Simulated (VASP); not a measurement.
Level of theory: PBEsol GGA, VASP's PBE PAW potentials (set 64) (plane waves; VASP).

A VASP calculation is set up with these files.

### KPOINTS
```
kpoints
0
G
17 17 17
0 0 0
```

INCAR:
```
! general
SYSTEM =VN
PREC   =Normal
ENCUT  =450
LREAL  =F   ! projection in real space or not
LASPH  =T   ! aspherical one-centre terms

! electronic loop
EDIFF  =1E-5
NELM   =100   ! most electronic steps
NELMIN =4
ALGO   =Fast   ! Davidson, then RMM-DIIS
LMAXMIX=4

! smearing
ISMEAR =1   ! Methfessel-Paxton
SIGMA  =0.1

! functional
GGA    =PS   ! PBEsol

! ions
IBRION =2
NSW    =20   ! most ionic steps
ISIF   =2   ! forces and stress, cell fixed
EDIFFG =-0.03

! output
LWAVE  =F
LCHARG =F
```

POSCAR:
```
VN
1
    0.0000000000     2.0379174827     2.0379174827
    2.0379174827     0.0000000000     2.0379174827
    2.0379174827     2.0379174827     0.0000000000
V N
1 1
Direct
  0.0000000000   0.0000000000   0.0000000000
  0.5000000000   0.5000000000   0.5000000000
```

POTCAR, in this order: V_sv N (PBE.64 set). Program: vasp_std.

Output

OSZICAR:
```
       N       E                     dE             d eps       ncg     rms          rms(c)
DAV:   1     0.134246378671E+03    0.13425E+03   -0.93281E+03  4290   0.143E+03
DAV:   2    -0.188344464385E+02   -0.15308E+03   -0.14853E+03  4685   0.401E+02
DAV:   3    -0.256533311431E+02   -0.68189E+01   -0.67076E+01  4668   0.863E+01
DAV:   4    -0.257427138554E+02   -0.89383E-01   -0.89008E-01  4950   0.964E+00
DAV:   5    -0.257437058560E+02   -0.99200E-03   -0.99026E-03  4722   0.914E-01    0.329E+01
RMM:   6    -0.214507524301E+02    0.42930E+01   -0.22364E+01  4445   0.473E+01    0.935E+00
RMM:   7    -0.206911523457E+02    0.75960E+00   -0.28775E+00  4290   0.211E+01    0.101E+01
RMM:   8    -0.206093841391E+02    0.81768E-01   -0.77548E-01  4393   0.850E+00    0.215E+00
RMM:   9    -0.205583074216E+02    0.51077E-01   -0.12518E-01  4325   0.406E+00    0.188E-01
RMM:  10    -0.205593517488E+02   -0.10443E-02   -0.15287E-02  4495   0.989E-01    0.139E-01
RMM:  11    -0.205593701722E+02   -0.18423E-04   -0.16472E-03  4602   0.387E-01    0.712E-02
RMM:  12    -0.205593687933E+02    0.13789E-05   -0.31307E-04  4391   0.165E-01    0.292E-02
RMM:  13    -0.205593716414E+02   -0.28480E-05   -0.48673E-05  3219   0.757E-02
   1 F= -.20559372E+02 E0= -.20559058E+02  d E =-.205594E+02
```

**OUTCAR**
```
------------------------ aborting loop because EDIFF is reached ----------------------------------------
  FORCE on cell =-STRESS in cart. coord.  units (eV):
  Direction    XX          YY          ZZ          XY          YZ          ZX
  --------------------------------------------------------------------------------------
  Total       -0.1506636     -0.1506636     -0.1506636     -0.0000000      0.0000000     -0.0000000
  in kB      -14.2603176    -14.2603176    -14.2603176     -0.0000000      0.0000000     -0.0000000
  external PRESSURE =     -14.2603176 kB  Pullay stress =       0.0000000 kB
  volume of cell :       16.93
      direct lattice vectors                 reciprocal lattice vectors
     0.000000000  2.037917483  2.037917483    -0.245348501  0.245348501  0.245348501
     2.037917483  0.000000000  2.037917483     0.245348501 -0.245348501  0.245348501
     2.037917483  2.037917483  0.000000000     0.245348501  0.245348501 -0.245348501
  FREE ENERGIE OF THE ION-ELECTRON SYSTEM (eV)
  ---------------------------------------------------
  free  energy   TOTEN  =       -20.5593716414 eV

  energy  without entropy=      -20.5584313304  energy(sigma->0) =      -20.55905820

 reached required accuracy - stopping structural energy minimisation
```
(Selected blocks of OUTCAR.)

At this cut-off the stress carries a Pulay error, which pulls relaxed volumes low.

The compound is VN in the rock salt structure, which distorts at low temperature. It was relaxed first. The run is not spin-polarised, so no magnetic state was tried. VASP warned that the highest band is occupied, so more bands are needed.
